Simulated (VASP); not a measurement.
# Sc2I (Immm) in VASP: single point with PBE+TS-HI+U

Aim: the single point of Sc2I with PBE+TS-HI+U.

Program: VASP 6.6.1. These are calculated values, not measurements. Logs are shortened: lines on timing, memory, paths and dates and some standing lists are left out, and cuts for length are marked.

## 1. Starting point

Symmetry: Immm, No. 71, orthorhombic system. The conventional cell has a = 4.852 Å, b = 5.110 Å, c = 7.618 Å, α = 90.00°, β = 90.00°, γ = 90.00°. Sc (site symmetry m2m) has 1 Sc at 2.33 Å as nearest neighbours. I (site symmetry mmm) has 4 Sc at 2.69 Å as nearest neighbours.

The cell was built by a generator and needn't be a form met in nature.

## 2. Single point, PBE+TS-HI+U

The input, INCAR:

```
SYSTEM = Sc2I
PREC = Accurate ; ENCUT = 520
EDIFF = 1E-7 ; ISMEAR = -1
SIGMA = 0.05 ; LREAL = .FALSE.
LASPH = .TRUE. ; NELM = 100
ALGO = Fast ; ISIF = 2
LWAVE = .FALSE. ; LCHARG = .FALSE.
LMAXMIX = 4 ; LDAU = .TRUE.
LDAUTYPE = 2 ; LDAUL = 2 -1
LDAUU = 5 0 ; LDAUJ = 0 0
LDAUPRINT = 1 ; GGA = PE
IVDW = 21 ; NBANDS = 22
```

The input, KPOINTS:

```
regular mesh
0
G
  8 8 8
  0 0 0
```

The input, POSCAR:

```
Sc2I
1.0
   -2.4259093000      2.5551373000      3.8087704300
    2.4259093000     -2.5551373000      3.8087704300
    2.4259093000      2.5551373000     -3.8087704300
Sc I
2 1
Direct
    0.2277672800      0.0000000000      0.2277672800
    0.7722327200      0.0000000000      0.7722327200
    0.0000000000      0.5000000000      0.5000000000
```

Potentials or basis: VASP PAW PBE potentials, release 64 (Sc_sv, I).

Run with:

```bash
> cat potpaw_PBE.64/Sc_sv/POTCAR potpaw_PBE.64/I/POTCAR > POTCAR
> mpirun -np 1 vasp_std > vasp.out
```

OUTCAR:

```text
SYSTEM = Sc2I
   PREC = Accurate
   ENCUT = 520
   EDIFF = 1E-7
   ISMEAR = -1
   LREAL = .FALSE.
   LASPH = .TRUE.
   NELM = 100
   ISIF = 2
   GGA = PE
   IVDW = 21
  IVDW =  21

 ion  position               nearest neighbor table
   1  0.228  0.000  0.228-   2 2.33   3 2.69   3 2.69   2 2.78
   2  0.772  0.000  0.772-   1 2.33   3 2.69   3 2.69   1 2.78
   3  0.000  0.500  0.500-   1 2.69   2 2.69   1 2.69   2 2.69

  LATTYP: Found a body centered orthorhombic cell.
 ALAT       =     4.8518186000
 B/A-ratio  =     1.0532699223
 C/A-ratio  =     1.5700382657

  Lattice vectors:

 A1 = (  -2.4259093000,   2.5551373000,   3.8087704300)
 A2 = (   2.4259093000,  -2.5551373000,   3.8087704300)
 A3 = (   2.4259093000,   2.5551373000,  -3.8087704300)

Analysis of symmetry for initial positions (statically):
=====================================================================
 Subroutine PRICEL returns:
 Original cell was already a primitive cell.

 Routine SETGRP: Setting up the symmetry group for a
 body centered orthorhombic supercell.

 Subroutine GETGRP returns: Found  8 space group operations
 (whereof  8 operations were pure point group operations)
 out of a pool of  8 trial point group operations.

The static configuration has the point symmetry D_2h.

Analysis of symmetry for dynamics (positions and initial velocities):
=====================================================================
 Subroutine PRICEL returns:
 Original cell was already a primitive cell.

 Routine SETGRP: Setting up the symmetry group for a
 body centered orthorhombic supercell.

 Subroutine GETGRP returns: Found  8 space group operations
 (whereof  8 operations were pure point group operations)
 out of a pool of  8 trial point group operations.

The dynamic configuration has the point symmetry D_2h.

 Subroutine INISYM returns: Found  8 space group operations
 (whereof  8 operations are pure point group operations),
 and found     1 'primitive' translations

----------------------------------------------------------------------------------------

                                     Primitive cell

  volume of cell :      94.4351

  direct lattice vectors                    reciprocal lattice vectors
    -2.425909300  2.555137300  3.808770430     0.000000000  0.195684201  0.131275961
     2.425909300 -2.555137300  3.808770430     0.206108283  0.000000000  0.131275961
     2.425909300  2.555137300 -3.808770430     0.206108283  0.195684201  0.000000000

  length of vectors
     5.188496385  5.188496385  5.188496385     0.235638886  0.244364487  0.284205789

  position of ions in fractional coordinates (direct lattice)
     0.227767280  0.000000000  0.227767280
     0.772232720  0.000000000  0.772232720
     0.000000000  0.500000000  0.500000000

  ion indices of the primitive-cell ions
   primitive index   ion index
                 1           1
                 2           2
                 3           3

----------------------------------------------------------------------------------------

 KPOINTS: regular mesh

Automatic generation of k-mesh.
 Grid dimensions read from file:
 generate k-points for:    8    8    8

 Generating k-lattice:

  Cartesian coordinates                     Fractional coordinates (reciprocal lattice)
     0.000000000  0.024460525  0.016409495     0.125000000  0.000000000  0.000000000
     0.025763535  0.000000000  0.016409495     0.000000000  0.125000000  0.000000000
     0.025763535  0.024460525  0.000000000     0.000000000  0.000000000  0.125000000

  Length of vectors
     0.029454861  0.030545561  0.035525724

  Shift w.r.t. Gamma in fractional coordinates (k-lattice)
     0.000000000  0.000000000  0.000000000

 Subroutine IBZKPT returns following result:
 ===========================================

 Found     95 irreducible k-points:

 Following reciprocal coordinates:
            Coordinates               Weight
  0.000000  0.000000  0.000000      1.000000
  0.125000  0.000000 -0.000000      4.000000
  0.250000  0.000000 -0.000000      4.000000
  0.375000  0.000000  0.000000      4.000000
  0.500000  0.000000 -0.000000      2.000000
  0.000000  0.125000 -0.000000      4.000000
[... 16 lines left out ...]
  0.125000  0.375000 -0.000000      8.000000
  0.250000  0.375000 -0.000000      8.000000
[... 28 lines left out ...]
   TEBEG  =    0.0;   TEEND  =   0.0 temperature during run
   PSTRESS=    0.0 pullay stress
   NELECT =      29.0000    total number of electrons
   NUPDOWN=      -1.0000    fix difference up-down
   EMIN   =  10.00;   EMAX   =-10.00  energy-range for DOS
   EFERMI =   0.00;   METHOD = LEGACY
   ISMEAR =    -1;   SIGMA  =   0.05  broadening in eV -4-tet -1-fermi 0-gaus
   EFERMI_NEDOS =   21; number of points for ismear=-14 and -15
   IALGO  =     68    algorithm
   IMIX   =      4    mixing-type and parameters
     AMIX     =   0.40;   BMIX     =  1.00
     AMIX_MAG =   1.60;   BMIX_MAG =  1.00
  volume/ion in A,a.u.               =      31.48       212.43
  Fermi-wavevector in a.u.,A,eV,Ry     =   1.104493  2.087189 16.597812  1.219905
  Thomas-Fermi vector in A             =   2.240967
   LORBIT       =      0    0 simple, 1 ext, 2 COOP (PROOUT), +10 PAW based schemes
 LDA+U is selected, type is set to LDAUTYPE =  2
   angular momentum for each species LDAUL =     2   -1
   U (eV)           for each species LDAUU =   5.0  0.0
   J (eV)           for each species LDAUJ =   0.0  0.0
   GGA     = PE    functional components
   LHFCALC =     F    Hartree Fock is set to
   AEXX    =    0.0000 exact exchange contribution
   IVDW    =    21    specifies the selected vdW correction
   LEPSILON=     F    determine dielectric tensor
   LRPA    =     F    only Hartree local field effects (RPA)
 non-spin polarized calculation
 RMM-DIIS sequential band-by-band and
  energy-cutoff  :      520.00
  volume of cell :       94.44
 maximum number of plane-waves:      2566
   NGX = 19   NGY = 19   NGZ = 19

atom =   1  type =  1  l = 2

 onsite density matrix

spin component  1

  0.1265 -0.0000  0.0000  0.0000 -0.0000
 -0.0000  0.2264 -0.0000 -0.0000  0.0000
  0.0000 -0.0000  0.0469 -0.0000  0.0147
  0.0000 -0.0000 -0.0000  0.0318  0.0000
 -0.0000  0.0000  0.0147  0.0000  0.1451

spin component  2

  0.1265 -0.0000  0.0000  0.0000 -0.0000
 -0.0000  0.2264 -0.0000 -0.0000  0.0000
  0.0000 -0.0000  0.0469 -0.0000  0.0147
  0.0000 -0.0000 -0.0000  0.0318  0.0000
 -0.0000  0.0000  0.0147  0.0000  0.1451

 occupancies and eigenvectors

  o =  0.0318  v =  0.0000  0.0000  0.0000 -1.0000 -0.0000  0.0000  0.0000  0.0000  0.0000  0.0000      0.0000  0.0000  0.0000  0.0000  0.0000  0.0000  0.0000  0.0000  0.0000  0.0000
  o =  0.0318  v =  0.0000  0.0000  0.0000  0.0000  0.0000  0.0000  0.0000  0.0000 -1.0000 -0.0000      0.0000  0.0000  0.0000  0.0000  0.0000  0.0000  0.0000  0.0000  0.0000  0.0000
  o =  0.0447  v =  0.0000  0.0000  0.9895  0.0000 -0.1446  0.0000  0.0000  0.0000  0.0000  0.0000      0.0000  0.0000  0.0000  0.0000  0.0000  0.0000  0.0000  0.0000  0.0000  0.0000
  o =  0.0447  v =  0.0000  0.0000  0.0000  0.0000  0.0000  0.0000  0.0000  0.9895  0.0000 -0.1446      0.0000  0.0000  0.0000  0.0000  0.0000  0.0000  0.0000  0.0000  0.0000  0.0000
  o =  0.1265  v =  0.0000  0.0000  0.0000  0.0000  0.0000  1.0000  0.0000  0.0000  0.0000  0.0000      0.0000  0.0000  0.0000  0.0000  0.0000  0.0000  0.0000  0.0000  0.0000  0.0000
  o =  0.1265  v =  1.0000  0.0000  0.0000  0.0000  0.0000  0.0000  0.0000  0.0000  0.0000  0.0000      0.0000  0.0000  0.0000  0.0000  0.0000  0.0000  0.0000  0.0000  0.0000  0.0000
  o =  0.1472  v =  0.0000  0.0000  0.0000  0.0000  0.0000  0.0000 -0.0000 -0.1446  0.0000 -0.9895      0.0000  0.0000  0.0000  0.0000  0.0000  0.0000  0.0000  0.0000  0.0000  0.0000
  o =  0.1472  v =  0.0000 -0.0000 -0.1446  0.0000 -0.9895  0.0000  0.0000  0.0000  0.0000  0.0000      0.0000  0.0000  0.0000  0.0000  0.0000  0.0000  0.0000  0.0000  0.0000  0.0000
  o =  0.2264  v =  0.0000  1.0000  0.0000  0.0000 -0.0000  0.0000  0.0000  0.0000  0.0000  0.0000      0.0000  0.0000  0.0000  0.0000  0.0000  0.0000  0.0000  0.0000  0.0000  0.0000
  o =  0.2264  v =  0.0000  0.0000  0.0000  0.0000  0.0000  0.0000  1.0000  0.0000  0.0000 -0.0000      0.0000  0.0000  0.0000  0.0000  0.0000  0.0000  0.0000  0.0000  0.0000  0.0000

atom =   2  type =  1  l = 2

 onsite density matrix

spin component  1

  0.1265 -0.0000  0.0000  0.0000 -0.0000
 -0.0000  0.2264 -0.0000  0.0000  0.0000
  0.0000 -0.0000  0.0469 -0.0000  0.0147
  0.0000  0.0000 -0.0000  0.0318  0.0000
 -0.0000  0.0000  0.0147  0.0000  0.1451

spin component  2

  0.1265 -0.0000  0.0000  0.0000 -0.0000
 -0.0000  0.2264 -0.0000  0.0000  0.0000
  0.0000 -0.0000  0.0469 -0.0000  0.0147
  0.0000  0.0000 -0.0000  0.0318  0.0000
 -0.0000  0.0000  0.0147  0.0000  0.1451

 occupancies and eigenvectors

  o =  0.0318  v =  0.0000 -0.0000  0.0000 -1.0000 -0.0000  0.0000  0.0000  0.0000  0.0000  0.0000      0.0000  0.0000  0.0000  0.0000  0.0000  0.0000  0.0000  0.0000  0.0000  0.0000
  o =  0.0318  v =  0.0000  0.0000  0.0000  0.0000  0.0000  0.0000 -0.0000  0.0000 -1.0000 -0.0000      0.0000  0.0000  0.0000  0.0000  0.0000  0.0000  0.0000  0.0000  0.0000  0.0000
  o =  0.0447  v =  0.0000  0.0000  0.9895  0.0000 -0.1446  0.0000  0.0000  0.0000  0.0000  0.0000      0.0000  0.0000  0.0000  0.0000  0.0000  0.0000  0.0000  0.0000  0.0000  0.0000
  o =  0.0447  v =  0.0000  0.0000  0.0000  0.0000  0.0000  0.0000  0.0000  0.9895  0.0000 -0.1446      0.0000  0.0000  0.0000  0.0000  0.0000  0.0000  0.0000  0.0000  0.0000  0.0000
  o =  0.1265  v =  0.0000  0.0000  0.0000  0.0000  0.0000  1.0000  0.0000  0.0000  0.0000  0.0000      0.0000  0.0000  0.0000  0.0000  0.0000  0.0000  0.0000  0.0000  0.0000  0.0000
  o =  0.1265  v =  1.0000  0.0000  0.0000  0.0000  0.0000  0.0000  0.0000  0.0000  0.0000  0.0000      0.0000  0.0000  0.0000  0.0000  0.0000  0.0000  0.0000  0.0000  0.0000  0.0000
  o =  0.1472  v =  0.0000  0.0000  0.0000  0.0000  0.0000  0.0000  0.0000 -0.1446 -0.0000 -0.9895      0.0000  0.0000  0.0000  0.0000  0.0000  0.0000  0.0000  0.0000  0.0000  0.0000
  o =  0.1472  v =  0.0000  0.0000 -0.1446 -0.0000 -0.9895  0.0000  0.0000  0.0000  0.0000  0.0000      0.0000  0.0000  0.0000  0.0000  0.0000  0.0000  0.0000  0.0000  0.0000  0.0000
  o =  0.2264  v =  0.0000  1.0000  0.0000 -0.0000  0.0000  0.0000  0.0000  0.0000  0.0000  0.0000      0.0000  0.0000  0.0000  0.0000  0.0000  0.0000  0.0000  0.0000  0.0000  0.0000
  o =  0.2264  v =  0.0000  0.0000  0.0000  0.0000  0.0000  0.0000  1.0000  0.0000 -0.0000  0.0000      0.0000  0.0000  0.0000  0.0000  0.0000  0.0000  0.0000  0.0000  0.0000  0.0000

 number of electron      29.0000001 magnetization

 Free energy of the ion-electron system (eV)
  ---------------------------------------------------
  ext. energy  EPLUGINS =         0.00000000
  ---------------------------------------------------
  free energy    TOTEN  =        -5.85731555 eV

  energy without entropy =       -5.83654950  energy(sigma->0) =       -5.84693252

 E-fermi :   4.9125     XC(G=0):  -8.8219

 val. band max:        4.9121286361   @ k =   0.3750   0.3750  -0.0000
 cond. band min:       4.9178237700   @ k =   0.2500   0.3750   0.1250
 fundamental gap:      0.0056951339
 Fermi energy:         4.9124934755

 k-point     1 :       0.0000    0.0000    0.0000
  band No.  band energies     occupation
      1     -46.2508      2.00000
      2     -45.8352      2.00000
      3     -25.6830      2.00000
      4     -25.0567      2.00000
      5     -24.7729      2.00000
      6     -24.7210      2.00000
[... 589 lines left out ...]
     21       7.6546      0.00000
     22       7.9094      0.00000

 [... further k-points ...]

------------------------ aborting loop because EDIFF is reached ----------------------------------------

  Hirshfeld charges:
            ion         q(e)
   ------------------------------
      1     Sc          0.058
      2     Sc          0.058
      3     I          -0.116

  Tkatchenko/Scheffler method for vdW energy calculation

  Number of pair interactions contributing to vdW energy:   33314

  Edisp (eV):   -1.48033

  FORCE on cell =-STRESS in cart. coord.  units (eV):
  Direction    XX          YY          ZZ          XY          YZ          ZX
  --------------------------------------------------------------------------------------
  -------------------------------------------------------------------------------------
  Total      11.21526    14.44695    -3.32110     0.00000     0.00000     0.00000
  in kB     190.27703   245.10550   -56.34549     0.00000     0.00000     0.00000
  external pressure =      126.35 kB  Pullay stress =        0.00 kB

 VOLUME and BASIS-vectors are now :
 -----------------------------------------------------------------------------
  energy-cutoff  :      520.00
  volume of cell :       94.44
      direct lattice vectors                 reciprocal lattice vectors
    -2.425909300  2.555137300  3.808770430     0.000000000  0.195684201  0.131275961
     2.425909300 -2.555137300  3.808770430     0.206108283  0.000000000  0.131275961
     2.425909300  2.555137300 -3.808770430     0.206108283  0.195684201  0.000000000

 POSITION                                       TOTAL-FORCE (eV/Angst)
 -----------------------------------------------------------------------------------
      0.00000      1.16395      0.00000        -0.000000      3.814265      0.000000
      0.00000      3.94632      0.00000         0.000000     -3.814265      0.000000
      2.42591      0.00000      0.00000         0.000000     -0.000000     -0.000000
 -----------------------------------------------------------------------------------
    total drift:                                0.000000      0.000000     -0.000000

  FREE ENERGIE OF THE ION-ELECTRON SYSTEM (eV)
  ---------------------------------------------------
  free  energy   TOTEN  =        -7.3376476382 eV

  energy  without entropy=       -7.3168815878  energy(sigma->0) =       -7.32726461
```

Wall time 4.2 min (1 thread of AMD EPYC 9R45 (Zen 5), shared host); peak memory 0.34 GiB.

Results:

| Quantity | Value |
| --- | --- |
| Free energy | -7.3376 eV |
| Pressure | 12.6 GPa |
| Largest force | 3.814 eV/Å |
| Band gap on the k mesh | none (metal or under the smearing width) |
| Hirshfeld charges | Sc +0.06; I -0.12 e |
| Dispersion energy per atom | -0.493 eV |

Forces in eV/Å, atoms in the order of the input:
```
Sc   0.000  3.814  0.000
Sc   0.000 -3.814  0.000
I    0.000  0.000  0.000
```

Eigenvalues of the final occupation matrices:
| site | spin | trace | eigenvalues |
| --- | --- | --- | --- |
| site 1 d | 1 | 0.58 | 0.03 0.04 0.13 0.15 0.23 |
| site 1 d | 2 | 0.58 | 0.03 0.04 0.13 0.15 0.23 |
| site 2 d | 1 | 0.58 | 0.03 0.04 0.13 0.15 0.23 |
| site 2 d | 2 | 0.58 | 0.03 0.04 0.13 0.15 0.23 |

Caveat: an odd number of electrons without spin polarisation forces a metal; a magnetic or distorted state may lie lower; U without spin polarisation on a metal has little footing; pairwise dispersion overbinds metals, which lowers pressure and volume. Spin-orbit coupling is left out, which matters for the levels of I.
